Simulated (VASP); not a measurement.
**W2Se: single point with r2SCAN**

The system is W2Se.

```
W Se
1.0
     0.00000    3.46044    3.46044
     3.46044    0.00000    3.46044
     3.46044    3.46044    0.00000
W Se
2 1
Direct
  0.25000 0.25000 0.25000
  0.75000 0.75000 0.75000
  0.00000 0.00000 0.00000
```

The cell was built by a generator and needn't be a form met in nature.

| Item | Value |
| --- | --- |
| Program | VASP 6.6.1 |
| Task | single point |
| Functional | r2SCAN |
| Potentials or basis | VASP PAW PBE potentials, release 64 (W_sv, Se) |
| Cutoff | 520 eV |
| k mesh | 5 × 5 × 5 |
| Occupations | fermi-dirac, width 0.0338 eV |
| Spin | no spin polarisation |

The pressure is -31.4 GPa. The band gap on the k mesh is none (metal or under the smearing width).

Levels at points of the mesh, in eV from the Fermi level:
```csv
k point,band 13,band 14,band 15,band 16,band 17,band 18,band 19,band 20,band 21,band 22
"(0.00, 0.00, 0.00)",-3.01,-2.31,-2.31,0.98,0.98,0.98,1.79,1.79,1.79,1.95
```

Run time: 89 s on 1 thread of Intel(R) Xeon(R) Platinum 8559C (Emerald Rapids), on a shared host, peak memory 0.21 GiB.

Caveat: the pressure on the cell as given is tens of GPa; the PAW data sets were made with another functional, which shifts forces and pressure a little. Spin-orbit coupling is left out, which matters for the levels of W.
